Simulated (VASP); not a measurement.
**Sn (relaxed from the layer:graphite structure): computed properties**

Calculation: r2SCAN meta-GGA, VASP's PBE PAW potentials (set 64) (plane waves; VASP).

| Quantity | Value |
|---|---|
| space group | P6/mmm (191) |
| cell | a = b = 4.7069 Å, c = 15.0984 Å, α = β = 90.00°, γ = 120.00° |
| band gap (over mesh and band path) | none (metal, semimetal or under 0.01 eV) |

```
CELL_PARAMETERS angstrom
      4.70690     0.00000     0.00000
     -2.35345     4.07629     0.00000
      0.00000     0.00000    15.09841
ATOMIC_POSITIONS crystal
  Sn 0.00000 0.00000 0.50000
  Sn 0.66667 0.33333 0.50000
```

The cell holds vacuum, so volume and density refer to the whole cell. The cell holds a wide vacuum, so values per volume refer to the whole cell. Unless said otherwise, spin-orbit coupling is left out, though it shifts the bands of the heavy elements here.

The cell is a hypothetical, perfectly flat honeycomb sheet of tin with vacuum, built from a generated structure. Symmetry keeps it flat in the relaxation, whereas free-standing stanene prefers to buckle, so this isn't its ground state. The length c is only the spacing between periodic images, not a property of the sheet.
